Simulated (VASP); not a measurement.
# ZrP2 (P6/mmm) in VASP: single point with PBE

Aim: the single point of ZrP2 with PBE.

Everything below comes from runs of VASP 6.6.1. Logs are shortened: lines on timing, memory, paths and dates and some standing lists are left out, and cuts for length are marked.

## Step 1: The cell of the first run

The structure is hexagonal, space group P6/mmm (No. 191). Conventional cell: a = 4.123 Å, b = 4.123 Å, c = 3.359 Å, α = 90.00°, β = 90.00°, γ = 120.00°. Within 3.8 Å of Zr (site symmetry 6/mmm) lie 12 P at 2.91 Å and 2 Zr at 3.36 Å. P (site symmetry -6m2) has 3 P at 2.38 Å and 6 Zr at 2.91 Å within 3.1 Å.

The cell was generated, and may not be a known phase.

## Step 2: Single point, PBE, collinear spin

File INCAR:

```
ALGO = Normal ; EDIFF = 1E-6
ENCUT = 500 ; GGA = PE
GGA_COMPAT = F ; ISIF = 2
ISMEAR = 0 ; ISPIN = 2
LASPH = T ; LCHARG = T
LELF = T ; LMAXMIX = 4
LORBIT = 11 ; LREAL = F
LVHAR = T ; LWAVE = F
MAGMOM = 1 0 0 ; NBANDS = 22
NELM = 200 ; PREC = Accurate
SIGMA = 0.1
```

File KPOINTS:

```
k-points
0
Gamma
  6 6 6
```

File POSCAR:

```
ZrP2
1.0
    4.1232907544      0.0000000000      0.0000000000
   -2.0616453772      3.5708745405      0.0000000000
    0.0000000000      0.0000000000      3.3593915781
Zr P
1 2
Direct
    0.0000000000      0.0000000000      0.0000000000
    0.3333333333      0.6666666667      0.5000000000
    0.6666666667      0.3333333333      0.5000000000
```

Potentials or basis: VASP PAW PBE potentials, release 64 (Zr_sv, P).

On the command line:

```console
$ cat potpaw_PBE.64/Zr_sv/POTCAR potpaw_PBE.64/P/POTCAR > POTCAR
$ mpirun -np 1 vasp_std > vasp.out
```

OUTCAR:

```text
EDIFF = 1E-6
   ENCUT = 500
   GGA = PE
   ISIF = 2
   ISMEAR = 0
   ISPIN = 2
   LASPH = T
   LORBIT = 11
   LREAL = F
   NELM = 200
   PREC = Accurate

 ion  position               nearest neighbor table
   1  0.000  0.000  0.000-   2 2.91   3 2.91   2 2.91   3 2.91   3 2.91   3 2.91   2 2.91   2 2.91
                             3 2.91   3 2.91   2 2.91   2 2.91
   2  0.333  0.667  0.500-   3 2.38   3 2.38   3 2.38   1 2.91   1 2.91   1 2.91   1 2.91   1 2.91
                             1 2.91
   3  0.667  0.333  0.500-   2 2.38   2 2.38   2 2.38   1 2.91   1 2.91   1 2.91   1 2.91   1 2.91
                             1 2.91

  LATTYP: Found a hexagonal cell.
 ALAT       =     4.1232907544
 C/A-ratio  =     0.8147355542

  Lattice vectors:

 A1 = (   4.1232907544,   0.0000000000,   0.0000000000)
 A2 = (  -2.0616453772,   3.5708745405,   0.0000000000)
 A3 = (   0.0000000000,   0.0000000000,   3.3593915781)

Analysis of symmetry for initial positions (statically):
=====================================================================
 Subroutine PRICEL returns:
 Original cell was already a primitive cell.

 Routine SETGRP: Setting up the symmetry group for a
 hexagonal supercell.

 Subroutine GETGRP returns: Found 24 space group operations
 (whereof 24 operations were pure point group operations)
 out of a pool of 24 trial point group operations.

The static configuration has the point symmetry D_6h.

Analysis of symmetry for dynamics (positions and initial velocities):
=====================================================================
 Subroutine PRICEL returns:
 Original cell was already a primitive cell.

 Routine SETGRP: Setting up the symmetry group for a
 hexagonal supercell.

 Subroutine GETGRP returns: Found 24 space group operations
 (whereof 24 operations were pure point group operations)
 out of a pool of 24 trial point group operations.

The dynamic configuration has the point symmetry D_6h.

Analysis of structural, dynamic, and magnetic symmetry:
=====================================================================
 Subroutine PRICEL returns:
 Original cell was already a primitive cell.

 Routine SETGRP: Setting up the symmetry group for a
 hexagonal supercell.

 Subroutine GETGRP returns: Found 24 space group operations
 (whereof 24 operations were pure point group operations)
 out of a pool of 24 trial point group operations.

The overall configuration has the point symmetry D_6h.

 Subroutine INISYM returns: Found 24 space group operations
 (whereof 24 operations are pure point group operations),
 and found     1 'primitive' translations

----------------------------------------------------------------------------------------

                                     Primitive cell

  volume of cell :      49.4629

  direct lattice vectors                    reciprocal lattice vectors
     4.123290754  0.000000000  0.000000000     0.242524736  0.140021721  0.000000000
    -2.061645377  3.570874541  0.000000000     0.000000000  0.280043443  0.000000000
     0.000000000  0.000000000  3.359391578     0.000000000  0.000000000  0.297672950

  length of vectors
     4.123290754  4.123290754  3.359391578     0.280043443  0.280043443  0.297672950

  position of ions in fractional coordinates (direct lattice)
     0.000000000  0.000000000  0.000000000
     0.333333333  0.666666667  0.500000000
     0.666666667  0.333333333  0.500000000

  ion indices of the primitive-cell ions
   primitive index   ion index
                 1           1
                 2           2
                 3           3

----------------------------------------------------------------------------------------

 KPOINTS: k-points

Automatic generation of k-mesh.
 Grid dimensions read from file:
 generate k-points for:    6    6    6

 Generating k-lattice:

  Cartesian coordinates                     Fractional coordinates (reciprocal lattice)
     0.040420789  0.023336954  0.000000000     0.166666667  0.000000000  0.000000000
     0.000000000  0.046673907  0.000000000     0.000000000  0.166666667  0.000000000
     0.000000000  0.000000000  0.049612158     0.000000000  0.000000000  0.166666667

  Length of vectors
     0.046673907  0.046673907  0.049612158

  Shift w.r.t. Gamma in fractional coordinates (k-lattice)
     0.000000000  0.000000000  0.000000000

 Subroutine IBZKPT returns following result:
 ===========================================

 Found     28 irreducible k-points:

 Following reciprocal coordinates:
            Coordinates               Weight
  0.000000  0.000000  0.000000      1.000000
  0.166667 -0.000000  0.000000      6.000000
  0.333333  0.000000  0.000000      6.000000
  0.500000  0.000000  0.000000      3.000000
  0.166667  0.166667  0.000000      6.000000
  0.333333  0.166667  0.000000     12.000000
[... 16 lines left out ...]
  0.166667 -0.000000  0.500000      6.000000
  0.333333  0.000000  0.500000      6.000000
 [... further k-points ...]
   k-points           NKPTS =     28   k-points in BZ     NKDIM =     28   number of bands    NBANDS=     22
   number of dos      NEDOS =    301   number of ions     NIONS =      3
   total plane-waves  NPLWV =  21600
   dimension x,y,z NGX =    30 NGY =   30 NGZ =   24
   dimension x,y,z NGXF=    60 NGYF=   60 NGZF=   48
   ions per type =               1   2
   NGX,Y,Z   is equivalent  to a cutoff of  12.10, 12.10, 11.88 a.u.
   NGXF,Y,Z  is equivalent  to a cutoff of  24.19, 24.19, 23.75 a.u.
 SYSTEM =  unknown system
   PREC   = accura    normal or accurate (medium, high low for compatibility)
   ISTART =      0    job   : 0-new  1-cont  2-samecut
   ICHARG =      2    charge: 1-file 2-atom 10-const
   ISPIN  =      2    spin polarized calculation?
   LNONCOLLINEAR =      F non collinear calculations
   LSORBIT =      F    spin-orbit coupling
   LASPH  =      T    aspherical Exc in radial PAW
   ENCUT  =  500.0 eV  36.75 Ry    6.06 a.u.   7.52  7.52  6.12*2*pi/ulx,y,z
   NELM   =    200;   NELMIN=  2; NELMDL= -5     # of ELM steps
   EDIFF  = 0.1E-05   stopping-criterion for ELM
   LREAL  =      F    real-space projection
   EDIFFG = 0.1E-04   stopping-criterion for IOM
   NSW    =      0    number of steps for IOM
   IBRION =     -1    ionic relax: 0-MD 1-quasi-New 2-CG
   NFREE  =      0    steps in history (QN), initial steepest desc. (CG)
   ISIF   =      2    stress and relaxation
   ISYM   =      2    0-nonsym 1-usesym 2-fastsym
   POTIM  = 0.5000    time-step for ionic-motion
   TEBEG  =    0.0;   TEEND  =   0.0 temperature during run
   PSTRESS=    0.0 pullay stress
   NELECT =      22.0000    total number of electrons
   NUPDOWN=      -1.0000    fix difference up-down
   EMIN   =  10.00;   EMAX   =-10.00  energy-range for DOS
   EFERMI =   0.00;   METHOD = LEGACY
   ISMEAR =     0;   SIGMA  =   0.10  broadening in eV -4-tet -1-fermi 0-gaus
   EFERMI_NEDOS =   21; number of points for ismear=-14 and -15
   IALGO  =     38    algorithm
   IMIX   =      4    mixing-type and parameters
     AMIX     =   0.40;   BMIX     =  1.00
     AMIX_MAG =   1.60;   BMIX_MAG =  1.00
  volume/ion in A,a.u.               =      16.49       111.26
  Fermi-wavevector in a.u.,A,eV,Ry     =   1.249653  2.361501 21.247291  1.561632
  Thomas-Fermi vector in A             =   2.383683
   LORBIT       =     11    0 simple, 1 ext, 2 COOP (PROOUT), +10 PAW based schemes
   GGA     = PE    functional components
   LHFCALC =     F    Hartree Fock is set to
   AEXX    =    0.0000 exact exchange contribution
   IVDW    =     0    specifies the selected vdW correction
   LEPSILON=     F    determine dielectric tensor
   LRPA    =     F    only Hartree local field effects (RPA)
 spin polarized calculation
 Gauss-broadening in eV      SIGMA  =   0.10
  energy-cutoff  :      500.00
  volume of cell :       49.46
 maximum number of plane-waves:      1273
   NGX = 15   NGY = 15   NGZ = 13

 number of electron      22.0000000 magnetization      -0.0002848

 number of electron      22.0000000 magnetization       0.0000803

 Free energy of the ion-electron system (eV)
  ---------------------------------------------------
  ext. energy  EPLUGINS =         0.00000000
  ---------------------------------------------------
  free energy    TOTEN  =       -20.41486615 eV

  energy without entropy =      -20.40209526  energy(sigma->0) =      -20.40848070

 E-fermi :  10.5601     XC(G=0): -11.4788

 val. band max:       10.5509659948   @ k =   0.3333   0.0000   0.1667
 cond. band min:      10.5895331875   @ k =   0.5000   0.0000   0.0000
 fundamental gap:      0.0385671927
 Fermi energy:        10.5600996047

 spin component 1

 k-point     1 :       0.0000    0.0000    0.0000
  band No.  band energies     occupation
      1     -39.1695      1.00000
      2     -17.1983      1.00000
      3     -17.1983      1.00000
      4     -17.0368      1.00000
      5      -4.4260      1.00000
      6       4.2536      1.00000
[... 574 lines left out ...]
      6       1.1298      1.00000
[... 14 lines left out ...]
     21      21.8021      0.00000
     22      22.2560      0.00000

 [... further k-points ...]

 spin component 2

 k-point     1 :       0.0000    0.0000    0.0000
  band No.  band energies     occupation
      1     -39.1696      1.00000
      2     -17.1983      1.00000
      3     -17.1983      1.00000
      4     -17.0366      1.00000
      5      -4.4260      1.00000
      6       4.2536      1.00000
[... 574 lines left out ...]
      6       1.1299      1.00000
[... 14 lines left out ...]
     21      21.8020      0.00000
     22      22.2556      0.00000

 [... further k-points ...]

------------------------ aborting loop because EDIFF is reached ----------------------------------------

  FORCE on cell =-STRESS in cart. coord.  units (eV):
  Direction    XX          YY          ZZ          XY          YZ          ZX
  --------------------------------------------------------------------------------------
  -------------------------------------------------------------------------------------
  Total       -0.0279972     -0.0279972     -0.0070992     -0.0000000     -0.0000000      0.0000000
  in kB       -0.9068731     -0.9068731     -0.2299529     -0.0000000     -0.0000000      0.0000000
  external PRESSURE =      -0.6812330 kB  Pullay stress =       0.0000000 kB

 VOLUME and BASIS-vectors are now :
 -----------------------------------------------------------------------------
  energy-cutoff  :      500.00
  volume of cell :       49.46
      direct lattice vectors                 reciprocal lattice vectors
     4.123290754  0.000000000  0.000000000     0.242524736  0.140021721  0.000000000
    -2.061645377  3.570874541  0.000000000     0.000000000  0.280043443  0.000000000
     0.000000000  0.000000000  3.359391578     0.000000000  0.000000000  0.297672950

 POSITION                                       TOTAL-FORCE (eV/Angst)
 -----------------------------------------------------------------------------------
      0.00000      0.00000      0.00000        -0.000000      0.000000      0.000000
     -0.00000      2.38058      1.67970        -0.000000      0.000000     -0.000000
      2.06165      1.19029      1.67970         0.000000     -0.000000      0.000000
 -----------------------------------------------------------------------------------
    total drift:                                0.000000     -0.000000      0.000000

  FREE ENERGIE OF THE ION-ELECTRON SYSTEM (eV)
  ---------------------------------------------------
  free  energy   TOTEN  =       -20.4148661531 eV

  energy  without entropy=      -20.4020952565  energy(sigma->0) =      -20.40848070

 total charge

# of ion       s       p       d       tot
------------------------------------------
    1        2.128   5.959   1.630   9.717
    2        1.097   1.349   0.000   2.446
    3        1.097   1.349   0.000   2.446
--------------------------------------------------
tot          4.322   8.657   1.630  14.608

 magnetization (x)

# of ion       s       p       d       tot
------------------------------------------
    1       -0.000   0.000  -0.000  -0.000
    2        0.000   0.000   0.000   0.000
    3        0.000   0.000   0.000   0.000
--------------------------------------------------
tot         -0.000   0.000  -0.000  -0.000
```

Run time: 31 s. Hardware: 1 thread of Intel Xeon (Emerald Rapids), shared host; peak memory 0.19 GiB.

Results:

```yaml
Free_energy: -20.4149 eV
Pressure: -0.1 GPa
Band_gap_on_the_k_mesh: zero (filled and empty bands overlap)
Net_moment: 0.00 μB per cell
Valence_electrons_inside_the_program's_atomic_spheres: Zr 9.72; P 2.45
```

The gap in the log of VASP goes by the Fermi energy; the results here count the filled bands.